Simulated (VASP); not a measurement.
Here is the system:

```
Sn
1.0
   -2.90386     2.96312     1.61388
    2.90386    -2.96312     1.61388
    2.90386     2.96312    -1.61388
Sn
2
Cartesian
  2.90386   0.00000   0.80694
  0.00000   5.92625   0.00000
```

Level of theory: PBE GGA, VASP's PBE PAW potentials (set 64) (plane waves; VASP). Run with 480 eV cut-off, 12×12×12 Γ-centred mesh, first-order Methfessel-Paxton smearing of 0.10 eV, potentials Sn_d.

**Question.** Which forces act on the atoms, in eV/Å?

**Answer.** 
```json
[
 {"atom": "Sn1", "Fx": "0.000", "Fy": "0.000", "Fz": "0.066"},
 {"atom": "Sn2", "Fx": "0.000", "Fy": "0.000", "Fz": "-0.066"}
]
```

**Question.** Give the stress tensor in GPa (positive for a compressed cell).

**Answer.** 
```
2.40  0.00  0.00
0.00  0.51  0.00
0.00  0.00  0.38
```
The pressure is its mean diagonal, 1.10 GPa.

The compound is Sn in the beta structure. This cell was strained or had an atom moved on purpose.
